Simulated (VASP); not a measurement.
# BeCd2S3 (P6mm) in VASP: a series of runs

Runs on BeCd2S3. Level: PBE. Tasks: relaxation of cell and atoms.

Program: VASP 6.6.1. These are calculated values, not measurements. Logs are shortened: lines on timing, memory, paths and dates and some standing lists are left out, and cuts for length are marked.

## Step 1: The structure

Symmetry: P6mm, No. 183, hexagonal system. The conventional cell has a = 5.775 Å, b = 5.775 Å, c = 4.056 Å, α = 90.00°, β = 90.00°, γ = 120.00°. Be (site symmetry 6mm) is surrounded by 6 Cd at 3.35 Å and 12 S at 3.37 to 3.70 Å. Cd (site symmetry 3m) has 6 S at 2.61 to 2.64 Å as nearest neighbours. S (site symmetry 2mm) is surrounded by 4 Cd at 2.61 to 2.64 Å and 4 S at 2.89 Å.

The cell was built by a generator and needn't be a form met in nature.

## Step 2: Relaxation of cell and atoms, PBE

INCAR reads:

```
SYSTEM = BeCd2S3
  PREC = Normal
  ENCUT = 520
  EDIFF = 1E-4
  ISMEAR = 0
  SIGMA = 0.15
  LREAL = .FALSE.
  LASPH = .TRUE.
  NELM = 60
  ALGO = Fast
  ISIF = 3
  LWAVE = .FALSE.
  LCHARG = .FALSE.
  GGA = PE
  IBRION = 2
  NSW = 24
  EDIFFG = -0.08
```

KPOINTS reads:

```
regular mesh
0
G
  3 3 4
  0 0 0
```

POSCAR reads:

```
BeCd2S3
1.0
    5.7748099000      0.0000000000      0.0000000000
   -2.8874049500      5.0011320700      0.0000000000
    0.0000000000      0.0000000000      4.0560506400
Be Cd S
1 2 3
Direct
    0.0000000000      0.0000000000      0.8888130200
    0.6666666700      0.3333333300      0.9631379800
    0.3333333300      0.6666666700      0.9631379800
    0.5000000000      0.5000000000      0.4595159900
    0.5000000000      0.0000000000      0.4595159900
    0.0000000000      0.5000000000      0.4595159900
```

Potentials or basis: VASP PAW PBE potentials, release 64 (Be, Cd, S).

Run with:

```
$ cat potpaw_PBE.64/Be/POTCAR potpaw_PBE.64/Cd/POTCAR potpaw_PBE.64/S/POTCAR > POTCAR
$ mpirun -np 1 vasp_std > vasp.out
```

OUTCAR:

```text
SYSTEM = BeCd2S3
   PREC = Normal
   ENCUT = 520
   EDIFF = 1E-4
   ISMEAR = 0
   LREAL = .FALSE.
   LASPH = .TRUE.
   NELM = 60
   ISIF = 3
   GGA = PE
   IBRION = 2
   NSW = 24
   EDIFFG = -0.08

 ion  position               nearest neighbor table
   1  0.000  0.000  0.889-
   2  0.667  0.333  0.963-   5 2.61   6 2.61   4 2.61   5 2.64   6 2.64   4 2.64   3 3.33   3 3.33
                             3 3.33
   3  0.333  0.667  0.963-   5 2.61   6 2.61   4 2.61   5 2.64   6 2.64   4 2.64   2 3.33   2 3.33
                             2 3.33
   4  0.500  0.500  0.460-   2 2.61   3 2.61   2 2.64   3 2.64
   5  0.500  0.000  0.460-   2 2.61   3 2.61   2 2.64   3 2.64
   6  0.000  0.500  0.460-   2 2.61   3 2.61   2 2.64   3 2.64

  LATTYP: Found a hexagonal cell.
 ALAT       =     5.7748099000
 C/A-ratio  =     0.7023695516

  Lattice vectors:

 A1 = (   5.7748099000,   0.0000000000,   0.0000000000)
 A2 = (  -2.8874049500,   5.0011320700,   0.0000000000)
 A3 = (   0.0000000000,   0.0000000000,   4.0560506400)

Analysis of symmetry for initial positions (statically):
=====================================================================
 Subroutine PRICEL returns:
 Original cell was already a primitive cell.

 Routine SETGRP: Setting up the symmetry group for a
 hexagonal supercell.

 Subroutine GETGRP returns: Found 12 space group operations
 (whereof 12 operations were pure point group operations)
 out of a pool of 24 trial point group operations.

The static configuration has the point symmetry C_6v.

Analysis of symmetry for dynamics (positions and initial velocities):
=====================================================================
 Subroutine PRICEL returns:
 Original cell was already a primitive cell.

 Routine SETGRP: Setting up the symmetry group for a
 hexagonal supercell.

 Subroutine GETGRP returns: Found 12 space group operations
 (whereof 12 operations were pure point group operations)
 out of a pool of 24 trial point group operations.

The dynamic configuration has the point symmetry C_6v.

 Subroutine INISYM returns: Found 12 space group operations
 (whereof 12 operations are pure point group operations),
 and found     1 'primitive' translations

----------------------------------------------------------------------------------------

                                     Primitive cell

  volume of cell :     117.1411

  direct lattice vectors                    reciprocal lattice vectors
     5.774809900  0.000000000  0.000000000     0.173165873  0.099977364  0.000000000
    -2.887404950  5.001132070  0.000000000     0.000000000  0.199954727  0.000000000
     0.000000000  0.000000000  4.056050640     0.000000000  0.000000000  0.246545245

  length of vectors
     5.774809900  5.774809895  4.056050640     0.199954727  0.199954727  0.246545245

  position of ions in fractional coordinates (direct lattice)
     0.000000000  0.000000000  0.888813020
     0.666666670  0.333333330  0.963137980
     0.333333330  0.666666670  0.963137980
     0.500000000  0.500000000  0.459515990
     0.500000000  0.000000000  0.459515990
     0.000000000  0.500000000  0.459515990

  ion indices of the primitive-cell ions
   primitive index   ion index
                 1           1
                 2           2
                 3           3
                 4           4
                 5           5
                 6           6

----------------------------------------------------------------------------------------

 KPOINTS: regular mesh

Automatic generation of k-mesh.
 Grid dimensions read from file:
 generate k-points for:    3    3    4

 Generating k-lattice:

  Cartesian coordinates                     Fractional coordinates (reciprocal lattice)
     0.057721958  0.033325788  0.000000000     0.333333333  0.000000000  0.000000000
     0.000000000  0.066651576  0.000000000     0.000000000  0.333333333  0.000000000
     0.000000000  0.000000000  0.061636311     0.000000000  0.000000000  0.250000000

  Length of vectors
     0.066651576  0.066651576  0.061636311

[... 43 lines left out ...]
   EFERMI_NEDOS =   21; number of points for ismear=-14 and -15
   IALGO  =     68    algorithm
   IMIX   =      4    mixing-type and parameters
     AMIX     =   0.40;   BMIX     =  1.00
     AMIX_MAG =   1.60;   BMIX_MAG =  1.00
  volume/ion in A,a.u.               =      19.52       131.75
  Fermi-wavevector in a.u.,A,eV,Ry     =   1.181198  2.232140 18.983230  1.395228
  Thomas-Fermi vector in A             =   2.317476
   LORBIT       =      0    0 simple, 1 ext, 2 COOP (PROOUT), +10 PAW based schemes
   GGA     = PE    functional components
   LHFCALC =     F    Hartree Fock is set to
   AEXX    =    0.0000 exact exchange contribution
   IVDW    =     0    specifies the selected vdW correction
   LEPSILON=     F    determine dielectric tensor
   LRPA    =     F    only Hartree local field effects (RPA)
 conjugate gradient relaxation of ions
 non-spin polarized calculation
 RMM-DIIS sequential band-by-band and
 Gauss-broadening in eV      SIGMA  =   0.15
  energy-cutoff  :      520.00
  volume of cell :      117.14
 maximum number of plane-waves:      3176
   NGX = 21   NGY = 21   NGZ = 15

--------------------------------------- Ionic step        1  -------------------------------------------

 number of electron      44.0000012 magnetization

 Free energy of the ion-electron system (eV)
  ---------------------------------------------------
  ext. energy  EPLUGINS =         0.00000000
  ---------------------------------------------------
  free energy    TOTEN  =       -13.07558883 eV

  energy without entropy =      -13.06165224  energy(sigma->0) =      -13.06862053

 E-fermi :   4.0689     XC(G=0): -10.0377

 val. band max:        4.0669458997   @ k =   0.3333   0.3333   0.5000
 cond. band min:       4.3401945471   @ k =   0.3333   0.0000   0.0000
 fundamental gap:      0.2732486474
 Fermi energy:         4.0689116163

 k-point     1 :       0.0000    0.0000    0.0000
  band No.  band energies     occupation
      1     -10.9469      2.00000
      2      -8.2779      2.00000
      3      -8.2779      2.00000
      4      -5.7884      2.00000
      5      -5.3367      2.00000
      6      -5.3367      2.00000
[... 363 lines left out ...]
  FREE ENERGIE OF THE ION-ELECTRON SYSTEM (eV)
  ---------------------------------------------------
  free  energy   TOTEN  =       -13.5858349772 eV

  energy  without entropy=      -13.5705447769  energy(sigma->0) =      -13.57818988

[... ionic steps 4 to 19 ...]

--------------------------------------- Ionic step       20  -------------------------------------------

 number of electron      43.9999772 magnetization

------------------------ aborting loop because EDIFF is reached ----------------------------------------

  FORCE on cell =-STRESS in cart. coord.  units (eV):
  Direction    XX          YY          ZZ          XY          YZ          ZX
  --------------------------------------------------------------------------------------
  -------------------------------------------------------------------------------------
  Total        0.0719839      0.0719839     -0.0849266      0.0000000      0.0000000      0.0000000
  in kB        0.7483368      0.7483368     -0.8828872      0.0000000      0.0000000      0.0000000
  external PRESSURE =       0.2045955 kB  Pullay stress =       0.0000000 kB
[... 65 lines left out ...]
  energy  without entropy=      -14.5771029929  energy(sigma->0) =      -14.58219864

--------------------------------------- Ionic step       22  -------------------------------------------

 number of electron      43.9999772 magnetization

 Free energy of the ion-electron system (eV)
  ---------------------------------------------------
  ext. energy  EPLUGINS =         0.00000000
  ---------------------------------------------------
  free energy    TOTEN  =       -14.58752629 eV

  energy without entropy =      -14.57737934  energy(sigma->0) =      -14.58245281

 E-fermi :   1.4524     XC(G=0):  -8.5911

 val. band max:        1.4426490377   @ k =   0.0000   0.0000   0.5000
 cond. band min:       1.6118895349   @ k =   0.0000   0.0000   0.5000
 fundamental gap:      0.1692404972
 Fermi energy:         1.4524349888

 k-point     1 :       0.0000    0.0000    0.0000
  band No.  band energies     occupation
      1     -11.7621      2.00000
      2     -11.1895      2.00000
      3     -11.1895      2.00000
      4      -7.7580      2.00000
      5      -7.6310      2.00000
      6      -6.9937      2.00000
[... 283 lines left out ...]
  FREE ENERGIE OF THE ION-ELECTRON SYSTEM (eV)
  ---------------------------------------------------
  free  energy   TOTEN  =       -14.5875262891 eV

  energy  without entropy=      -14.5773793369  energy(sigma->0) =      -14.58245281

 reached required accuracy - stopping structural energy minimisation
```

It took 2 min on 1 thread of Intel Xeon Platinum 8488C (Sapphire Rapids), shared host; peak memory 0.18 GiB.

Results:

```yaml
Free_energy: -14.5875 eV
Relaxed_volume: 25.67 Å³/atom
Relaxed_cell: a = 7.767 Å, b = 7.767 Å, c = 2.948 Å, α = 90.00°, β = 90.00°, γ = 120.00°
Space_group_after_relaxing_to_0.05_Å: P6mm (No. 183)
Energy_gained_by_relaxing: 252.0 meV/atom
Ionic_steps: 22
Pressure_after_relaxing: 0.2 GPa
Largest_force_after_relaxing: 0.077 eV/Å
Band_gap_on_the_k_mesh: none (metal or under the smearing width)
```

Forces in eV/Å, atoms in the order of the input:
```
Be   0.000  0.000 -0.077
Cd   0.000  0.000  0.045
Cd   0.000  0.000  0.045
S    0.000  0.000 -0.004
S    0.000  0.000 -0.004
S    0.000  0.000 -0.004
```

Step by step:
| step | energy change (eV) | largest force (eV/Å) | pressure (GPa) | volume (Å³) |
| --- | --- | --- | --- | --- |
| 1 | 0.0000 | 0.1900 | 9.99 | 117.14 |
| 2 | -0.4957 | 0.1261 | -1.43 | 139.01 |
| 3 | -0.5102 | 0.1335 | -0.50 | 135.35 |
| 4 | -0.5095 | 0.1340 | -0.07 | 134.64 |
| 5 | -0.5976 | 0.1178 | 0.36 | 135.89 |
| 6 | -0.8126 | 0.1734 | 0.28 | 139.07 |
| 7 | -0.9621 | 0.2788 | 1.46 | 142.59 |
| 8 | 0.7726 | 0.0992 | 16.20 | 135.91 |
| 9 | -1.0453 | 0.2328 | 1.63 | 142.82 |
| 10 | -1.3232 | 0.1041 | 4.99 | 141.32 |
| 11 | -0.8483 | 0.0951 | 8.70 | 139.13 |
| 12 | -1.3051 | 0.0978 | 5.35 | 141.10 |
| 13 | -1.3496 | 0.0913 | 4.83 | 143.35 |
| 14 | -1.3612 | 0.0698 | 3.01 | 148.46 |
| 15 | -1.3724 | 0.0749 | 3.59 | 146.57 |
| 16 | -1.4117 | 0.0715 | 2.95 | 147.66 |
| 17 | -1.4887 | 0.0706 | 1.58 | 150.97 |
| 18 | -1.4889 | 0.0919 | -1.12 | 157.62 |
| 19 | -1.5116 | 0.0820 | -0.15 | 154.56 |
| 20 | -1.5118 | 0.0806 | 0.02 | 154.12 |
| 21 | -1.5117 | 0.0803 | 0.13 | 153.96 |
| 22 | -1.5119 | 0.0773 | 0.24 | 154.03 |

Final structure:
```xyz
6
Lattice="7.7674 0.0000 0.0000 -3.8837 6.7268 0.0000 0.0000 0.0000 2.9480" Properties=species:S:1:pos:R:3 pbc="T T T"
Be    0.0000    0.0000    2.5365
Cd    3.8837    2.2423    2.8331
Cd    0.0000    4.4845    2.8331
S     1.9419    3.3634    1.3868
S     3.8837    0.0000    1.3868
S    -1.9419    3.3634    1.3868
```

Caveat: the k mesh is coarse (spacing up to 0.42 Å⁻¹), so the values aren't converged; the volume moved by over 15 % at a fixed basis, so the end points are rough; the relaxation stopped at a loose force limit of 0.08 eV/Å, so its end isn't a converged minimum.

## Step 3: Relaxation of cell and atoms, PBE

This run uses another cell than the first one, of 20.35 Å³/atom, 1.042 times its volume.

INCAR is that of step 2.

KPOINTS is that of step 2.

POSCAR reads:

```
BeCd2S3
1.0
    6.2388257000      0.0000000000      0.0000000000
   -3.1194128500      5.4029815500      0.0000000000
    0.0000000000      0.0000000000      3.6228347200
Be Cd S
1 2 3
Direct
    0.0000000000      0.0000000000      0.5000000000
    0.3333333300      0.6666666700      0.5000000000
    0.6666666700      0.3333333300      0.5000000000
    0.0000000000      0.5000000000      0.0000000000
    0.5000000000      0.0000000000      0.0000000000
    0.5000000000      0.5000000000      0.0000000000
```

Potentials or basis: VASP PAW PBE potentials, release 64 (Be, Cd, S).

Run with:

```
$ cat potpaw_PBE.64/Be/POTCAR potpaw_PBE.64/Cd/POTCAR potpaw_PBE.64/S/POTCAR > POTCAR
$ mpirun -np 1 vasp_std > vasp.out
```

Run time: 44 s. Hardware: 1 thread of Intel Xeon Platinum 8488C (Sapphire Rapids), shared host; peak memory 0.18 GiB.

It converged, with:

```
Free energy                            : -13.9444 eV
Relaxed volume                         : 23.86 Å³/atom
Relaxed cell                           : a = 6.634 Å, b = 6.634 Å, c = 3.756 Å, α = 90.00°, β = 90.00°, γ = 120.00°
Space group after relaxing (to 0.05 Å) : P6/mmm (No. 191)
Energy gained by relaxing              : 104.2 meV/atom
Ionic steps                            : 6
Pressure after relaxing                : 0.2 GPa
Band gap on the k mesh                 : none (metal or under the smearing width)
```

Stress tensor (GPa, compression positive):
```
0.26 0.00 0.00
0.00 0.26 0.00
0.00 0.00 0.15
```

The path:
```csv
step,energy change (eV),largest force (eV/Å),pressure (GPa),volume (Å³)
1,0.0000,0.0000,10.98,122.12
2,-0.5587,0.0000,-1.85,148.45
3,-0.6029,0.0000,-0.04,141.86
4,-0.6026,0.0000,0.29,141.44
5,-0.6131,0.0000,0.24,141.97
6,-0.6255,0.0000,0.22,143.16
```

Final structure:
```cif
data_structure
_symmetry_space_group_name_H-M 'P 1'
_symmetry_Int_Tables_number 1
_cell_length_a 6.6341
_cell_length_b 6.6341
_cell_length_c 3.7559
_cell_angle_alpha 90.000
_cell_angle_beta 90.000
_cell_angle_gamma 120.000
_cell_volume 143.16
loop_
_atom_site_label
_atom_site_type_symbol
_atom_site_fract_x
_atom_site_fract_y
_atom_site_fract_z
_atom_site_occupancy
Be1 Be 0.00000 0.00000 0.50000 1
Cd1 Cd 0.33333 0.66667 0.50000 1
Cd2 Cd 0.66667 0.33333 0.50000 1
S1 S 0.00000 0.50000 0.00000 1
S2 S 0.50000 0.00000 0.00000 1
S3 S 0.50000 0.50000 0.00000 1
```

Levels at points of the mesh, in eV from the Fermi level:
| k point | band 18 | band 19 | band 20 | band 21 | band 22 | band 23 | band 24 | band 25 | band 26 |
| --- | --- | --- | --- | --- | --- | --- | --- | --- | --- |
| (0.00, 0.00, 0.00) | -1.57 | -0.19 | -0.19 | -0.12 | -0.12 | -0.05 | 1.08 | 3.60 | 3.60 |
| (0.00, 0.00, 0.50) | -1.97 | -1.97 | -0.49 | 0.20 | 0.23 | 0.49 | 0.49 | 1.50 | 1.99 |

Caveat: the k mesh is coarse (spacing up to 0.43 Å⁻¹), so the values aren't converged; the volume moved by over 15 % at a fixed basis, so the end points are rough; the relaxation stopped at a loose force limit of 0.08 eV/Å, so its end isn't a converged minimum.

## Step 4: Relaxation of cell and atoms, PBE

This run uses another cell than the first one, of 23.03 Å³/atom, 1.179 times its volume.

INCAR is that of step 3.

KPOINTS reads:

```
regular mesh
0
G
  4 4 2
  0 0 0
```

POSCAR reads:

```
BeCd2S3
1.0
    4.0649377300      0.0000000000      0.0000000000
   -2.0324688700      3.5203393400      0.0000000000
    0.0000000000      0.0000000000      9.6543713800
Be Cd S
1 2 3
Direct
    0.0000000000      0.0000000000      0.0000000000
    0.0000000000      0.0000000000      0.6538308300
    0.0000000000      0.0000000000      0.3461691700
    0.5000000000      0.0000000000      0.0000000000
    0.0000000000      0.5000000000      0.0000000000
    0.5000000000      0.5000000000      0.0000000000
```

Run with:

```
$ cat potpaw_PBE.64/Be/POTCAR potpaw_PBE.64/Cd/POTCAR potpaw_PBE.64/S/POTCAR > POTCAR
$ mpirun -np 1 vasp_std > vasp.out
```

Wall time 1.9 min (1 thread of Intel Xeon Platinum 8488C (Sapphire Rapids), shared host); peak memory 0.19 GiB.

The run converged. Its results:

```yaml
Free_energy: -14.3281 eV
Relaxed_volume: 28.86 Å³/atom
Relaxed_cell: a = 4.991 Å, b = 4.991 Å, c = 8.026 Å, α = 90.00°, β = 90.00°, γ = 120.00°
Space_group_after_relaxing_to_0.05_Å: P6/mmm (No. 191)
Energy_gained_by_relaxing: 1002.8 meV/atom
Ionic_steps: 18
Pressure_after_relaxing: 0.1 GPa
Largest_force_after_relaxing: 0.052 eV/Å
Band_gap_on_the_k_mesh: none (metal or under the smearing width)
```

Forces in eV/Å, atoms in the order of the input:
```
Be   0.000  0.000  0.000
Cd   0.000  0.000  0.052
Cd   0.000  0.000 -0.052
S    0.000  0.000  0.000
S    0.000  0.000  0.000
S    0.000  0.000  0.000
```

Stress tensor (GPa, compression positive):
```
 0.17  0.00  0.00
 0.00  0.17  0.00
 0.00  0.00 -0.05
```

The path:
| step | energy change (eV) | largest force (eV/Å) | pressure (GPa) | volume (Å³) |
| --- | --- | --- | --- | --- |
| 1 | 0.0000 | 0.3646 | 26.20 | 138.15 |
| 2 | -5.1495 | 0.5702 | -3.29 | 223.54 |
| 3 | -5.5158 | 0.5455 | -0.24 | 196.39 |
| 4 | -5.5167 | 0.5464 | -0.60 | 198.16 |
| 5 | -5.5669 | 0.4980 | -0.61 | 195.66 |
| 6 | -5.7204 | 0.4188 | -0.39 | 188.15 |
| 7 | -5.9563 | 0.0280 | 0.69 | 173.01 |
| 8 | -5.9336 | 0.5629 | 1.79 | 165.96 |
| 9 | -5.9659 | 0.1182 | 0.88 | 171.10 |
| 10 | -6.0011 | 0.3193 | 0.18 | 172.85 |
| 11 | -6.0013 | 0.2930 | 0.22 | 172.74 |
| 12 | -6.0112 | 0.1494 | -0.08 | 173.82 |
| 13 | -6.0132 | 0.0998 | -0.01 | 174.25 |
| 14 | -6.0140 | 0.0062 | -0.36 | 175.12 |
| 15 | -6.0142 | 0.0950 | -0.27 | 174.78 |
| 16 | -6.0142 | 0.0144 | -0.28 | 174.93 |
| 17 | -6.0143 | 0.0472 | -0.33 | 174.88 |
| 18 | -6.0166 | 0.0520 | 0.10 | 173.17 |

Final structure:
```xyz
6
Lattice="4.9913 0.0000 0.0000 -2.4957 4.3226 0.0000 0.0000 0.0000 8.0261" Properties=species:S:1:pos:R:3 pbc="T T T"
Be    0.0000    0.0000    0.0000
Cd    0.0000    0.0000    5.4673
Cd    0.0000    0.0000    2.5589
S     2.4957    0.0000    0.0000
S    -1.2478    2.1613    0.0000
S     1.2478    2.1613    0.0000
```

Levels at points of the mesh, in eV from the Fermi level:
```tsv
k point	band 19	band 20	band 21	band 22	band 23	band 24	band 25	band 26
(0.00, 0.00, 0.00)	-1.57	-1.12	-1.12	-0.47	1.96	3.22	3.69	3.98
(0.50, 0.00, 0.00)	-2.74	-2.50	-2.48	-1.42	-0.77	0.87	1.73	2.93
(0.00, 0.00, 0.50)	-2.82	-1.12	-1.12	0.65	1.43	1.96	3.26	3.33
(0.50, 0.00, 0.50)	-2.74	-2.48	-2.12	-1.45	-0.44	0.70	1.62	2.40
```

Caveat: the k mesh is coarse (spacing up to 0.45 Å⁻¹), so the values aren't converged; the volume moved by over 15 % at a fixed basis, so the end points are rough; the relaxation stopped at a loose force limit of 0.08 eV/Å, so its end isn't a converged minimum.
